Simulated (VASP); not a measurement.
Level of theory: PBEsol GGA, VASP's PBE PAW potentials (set 64) (plane waves; VASP).

A VASP calculation is set up with these files.

**INCAR**
```
SYSTEM  =  LiTaO3
PREC  =  Accurate; ENCUT  =  520; LREAL  =  .FALSE.
LASPH  =  .TRUE.; NBANDS  =  114
EDIFF  =  1E-7; NELM  =  100; ALGO  =  Normal
LMAXMIX  =  6
ISMEAR  =  0; SIGMA  =  0.01
GGA  =  PS
LWAVE  =  .FALSE.; LCHARG  =  .FALSE.; NEDOS  =  1001
LOPTICS  =  .TRUE.; CSHIFT  =  0.1
```

File POSCAR:
```
LiTaO3
1
    2.5716038307     1.4847165701     4.5943081498
   -2.5716038307     1.4847165701     4.5943081498
   -0.0000000000    -2.9694321408     4.5943081505
Li Ta O
2 2 6
Direct
  0.7172045848   0.7172045848   0.7172045848
  0.2172045848   0.2172045848   0.2172045848
  0.0013945205   0.0013945205   0.0013945205
  0.5013945205   0.5013945205   0.5013945205
  0.7750272543   0.3831778610   0.1350087793
  0.1350087793   0.7750272543   0.3831778610
  0.3831778610   0.1350087793   0.7750272543
  0.6350087793   0.8831778610   0.2750272543
  0.8831778610   0.2750272543   0.6350087793
  0.2750272543   0.6350087793   0.8831778610
```

KPOINTS:
```
kpoints
0
G
7 7 7
```

POTCAR, in this order: Li_sv Ta_pv O (PBE.64 set). Program: vasp_std.

Q: Estimate the energy per atom (σ→0).

A: 
The energy per atom (σ→0) is -8.779 eV/atom.

**OSZICAR**
```
...
DAV:  11    -0.877853458362E+02    0.18586E-04   -0.12219E-04 11904   0.355E-02    0.850E-02
DAV:  12    -0.877853836189E+02   -0.37783E-04   -0.41810E-05 11176   0.279E-02    0.129E-02
DAV:  13    -0.877853839746E+02   -0.35574E-06   -0.47445E-06 11664   0.898E-03    0.433E-03
DAV:  14    -0.877853845469E+02   -0.57230E-06   -0.66354E-07 11280   0.383E-03    0.940E-03
DAV:  15    -0.877853843139E+02    0.23295E-06   -0.13523E-07 11048   0.250E-03    0.951E-04
DAV:  16    -0.877853843733E+02   -0.59356E-07   -0.21423E-08  8640   0.442E-04
   1 F= -.87785384E+02 E0= -.87785384E+02  d E =-.179205E-26
 imaginary and real dielectric function
```

The structure comes from a computed database's LiTaO3 entry (R3c); how it stands against other phases isn't given here. It was relaxed first.
